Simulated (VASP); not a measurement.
VASP runs on La3Ga (space group Pm-3m) share one base input (PBEsol GGA, plane waves, VASP's PBE PAW potentials (set 64)) and change the settings named in each case.

KPOINTS:
```
K-points
0
Gamma
  4 4 4
0 0 0
```

**INCAR**
```
SYSTEM = La3Ga
PREC = Accurate
ENCUT = 300
EDIFF = 1E-6
NELM = 100
ALGO = Normal
LREAL = .FALSE.
LASPH = .TRUE.
ISMEAR = -1
SIGMA = 0.1
GGA = PS
LMAXMIX = 6
LWAVE = .FALSE.
LCHARG = .FALSE.
ISIF = 2
```

### POSCAR
```
La3Ga
5.660
  1.0000000000   0.0000000000   0.0000000000
  0.0000000000   1.0000000000   0.0000000000
  0.0000000000   0.0000000000   1.0000000000
La Ga
3 1
direct
  0.0000000000   0.5000000000   0.5000000000
  0.5000000000   0.0000000000   0.5000000000
  0.5000000000   0.5000000000   0.0000000000
  0.0000000000   0.0000000000   0.0000000000
```

POTCAR, in this order: La Ga_d (PBE.64 set). Program: vasp_std.

| change | E(σ→0) (eV/atom) | pressure (GPa) | −TS (eV) |
|---|---|---|---|
| base run | -4.4732 | -8.32 | -0.2650 |
| GGA removed, POTCAR La Ga_d (LDA.64 set) | -4.5876 | -9.11 | -0.2779 |
| GGA_COMPAT = .FALSE., LNONCOLLINEAR = .TRUE., LSORBIT = .TRUE., MAGMOM = 0.0 0.0 0.0 0.0 0.0 0.0 0.0 0.0 0.0 0.0 0.0 0.0, program vasp_ncl | -4.6946 | (withheld) | (withheld) |
| KPOINTS 1×1×1 Γ-centred mesh | -4.3149 | -10.72 | -0.8510 |

Question: Complete the blanks.

Answer: 
- GGA_COMPAT = .FALSE., LNONCOLLINEAR = .TRUE., LSORBIT = .TRUE., MAGMOM = 0.0 0.0 0.0 0.0 0.0 0.0 0.0 0.0 0.0 0.0 0.0 0.0, program vasp_ncl, pressure (GPa): -8.35
- GGA_COMPAT = .FALSE., LNONCOLLINEAR = .TRUE., LSORBIT = .TRUE., MAGMOM = 0.0 0.0 0.0 0.0 0.0 0.0 0.0 0.0 0.0 0.0 0.0 0.0, program vasp_ncl, −TS (eV): -0.2653

Energies of different potentials or functionals have different zeros.  At 300 eV the pressure can carry a Pulay error.

Left out are runs that ran out of time, are held back, or changed the cell or the kind of run, fixed moments of cells without a moment, rows past the twelfth, gaps on odd meshes, pressures of charged cells and columns that move by less than the noise.

The structure comes from a measured La3Ga entry of the Crystallography Open Database, whose conditions weren't checked. The cell was not relaxed at this level. Its pressure of about -8 GPa means that it is strongly stretched and would shrink if relaxed, so 5.660 Å is doubtful as the lattice constant of La3Ga, and the values hold for this stretched cell only.
